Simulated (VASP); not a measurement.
All values below come from PBE GGA, VASP's PBE PAW potentials (set 64) (plane waves; VASP).

Input for VASP

### POSCAR
```
SrTe
1.0
  0.0000000000   3.3617915911   3.3617915911
  3.3617915911   0.0000000000   3.3617915911
  3.3617915911   3.3617915911   0.0000000000
Sr Te
1 1
Cart
  0.0000000000   0.0000000000   0.0000000000
  3.3617915911   3.3617915911   3.3617915911
```

### INCAR
```
ALGO = Normal
EDIFF = 1E-6
EDIFFG = -0.01
ENCUT = 400
GGA = PE
IBRION = 2
ISIF = 3
ISMEAR = 0
LASPH = .True.
LCHARG = .False.
LMAXMIX = 4
LREAL = .False.
LWAVE = .False.
NELM = 100
NSW = 60
PREC = Accurate
SIGMA = 0.05
SYSTEM = SrTe
```

File KPOINTS:
```
Automatic mesh
0
Gamma
6 6 6
0 0 0
```

POTCAR, in this order: Sr_sv Te (PBE.64 set). Program: vasp_std.

The run wrote:

**OSZICAR**
```
       N       E                     dE             d eps       ncg     rms          rms(c)
DAV:   1     0.650595680500E+02    0.65060E+02   -0.61981E+03   384   0.948E+02
DAV:   2    -0.412755439889E+01   -0.69187E+02   -0.64947E+02   472   0.188E+02
DAV:   3    -0.817494715427E+01   -0.40474E+01   -0.40171E+01   564   0.415E+01
DAV:   4    -0.836261366142E+01   -0.18767E+00   -0.18757E+00   592   0.830E+00
DAV:   5    -0.836489687961E+01   -0.22832E-02   -0.22831E-02   524   0.944E-01    0.145E+01
DAV:   6    -0.826179258887E+01    0.10310E+00   -0.20541E-01   480   0.258E+00    0.874E+00
DAV:   7    -0.826643620695E+01   -0.46436E-02   -0.23133E-01   536   0.308E+00    0.965E-01
DAV:   8    -0.826573467645E+01    0.70153E-03   -0.27399E-02   472   0.808E-01    0.273E-01
DAV:   9    -0.826600434134E+01   -0.26966E-03   -0.93528E-04   500   0.238E-01    0.857E-02
DAV:  10    -0.826621901719E+01   -0.21468E-03   -0.17699E-04   456   0.936E-02    0.182E-02
DAV:  11    -0.826624506776E+01   -0.26051E-04   -0.29132E-05   488   0.363E-02    0.263E-02
DAV:  12    -0.826624589890E+01   -0.83114E-06   -0.20281E-06   504   0.829E-03
   1 F= -.82662459E+01 E0= -.82662459E+01  d E =-.826625E+01
```

File OUTCAR:
```
------------------------ aborting loop because EDIFF is reached ----------------------------------------
  FORCE on cell =-STRESS in cart. coord.  units (eV):
  Direction    XX          YY          ZZ          XY          YZ          ZX
  --------------------------------------------------------------------------------------
  Total        0.0012644      0.0012644      0.0012644     -0.0000000     -0.0000000      0.0000000
  in kB        0.0266594      0.0266594      0.0266594     -0.0000000     -0.0000000      0.0000000
  external PRESSURE =       0.0266594 kB  Pullay stress =       0.0000000 kB
  volume of cell :       75.99
      direct lattice vectors                 reciprocal lattice vectors
     0.000000000  3.361791591  3.361791591    -0.148730219  0.148730219  0.148730219
     3.361791591  0.000000000  3.361791591     0.148730219 -0.148730219  0.148730219
     3.361791591  3.361791591  0.000000000     0.148730219  0.148730219 -0.148730219
 POSITION                                       TOTAL-FORCE (eV/Angst)
 -----------------------------------------------------------------------------------
      0.00000      0.00000      0.00000         0.000000      0.000000      0.000000
      3.36179      3.36179      3.36179         0.000000     -0.000000     -0.000000
 -----------------------------------------------------------------------------------
    total drift:                                0.000000     -0.000000     -0.000000
  FREE ENERGIE OF THE ION-ELECTRON SYSTEM (eV)
  ---------------------------------------------------
  free  energy   TOTEN  =        -8.2662458989 eV

  energy  without entropy=       -8.2662458989  energy(sigma->0) =       -8.26624590

 reached required accuracy - stopping structural energy minimisation
```
(Selected blocks of OUTCAR.)

### OUTCAR
```
 val. band max:        2.6532594158   @ k =   0.0000   0.0000   0.0000

 cond. band min:       4.4184356954   @ k =   0.5000   0.5000   0.0000


 Fermi energy:         2.9273052923

 k-point     1 :       0.0000    0.0000    0.0000
  band No.  band energies     occupation
      1     -32.1017      2.00000
      2     -14.0839      2.00000
      3     -14.0839      2.00000
      4     -14.0839      2.00000
      5      -7.2399      2.00000
      6       2.6533      2.00000
      7       2.6533      2.00000
      8       2.6533      2.00000
      9       5.3810      0.00000
     10       5.9480      0.00000
     11       5.9480      0.00000
     12       5.9480      0.00000

 k-point     2 :       0.1667    0.0000    0.0000
  band No.  band energies     occupation
      1     -32.1007      2.00000
      2     -14.1122      2.00000
      3     -14.0852      2.00000
      4     -14.0852      2.00000
      5      -7.1040      2.00000
      6       1.6490      2.00000
      7       2.3094      2.00000
      8       2.3094      2.00000
      9       5.7845      0.00000
     10       6.2908      0.00000
     11       6.2908      0.00000
     12       6.7764      0.00000

 k-point     3 :       0.3333    0.0000    0.0000
  band No.  band energies     occupation
      1     -32.0989      2.00000
      2     -14.1674      2.00000
      3     -14.0879      2.00000
      4     -14.0879      2.00000
      5      -6.8116      2.00000
      6       0.4048      2.00000
      7       1.8023      2.00000
      8       1.8023      2.00000
      9       6.0537      0.00000
     10       7.1373      0.00000
     11       7.1373      0.00000
     12       8.2032      0.00000

 k-point     4 :       0.5000    0.0000    0.0000
  band No.  band energies     occupation
      1     -32.0980      2.00000
      2     -14.1944      2.00000
      3     -14.0892      2.00000
      4     -14.0892      2.00000
      5      -6.6523      2.00000
      6      -0.0913      2.00000
...
```

Unless said otherwise, spin-orbit coupling is left out, though it shifts the bands of the heavy elements here.

The compound is SrTe in the rock salt structure. It was relaxed first. The start is the result of an earlier pass.
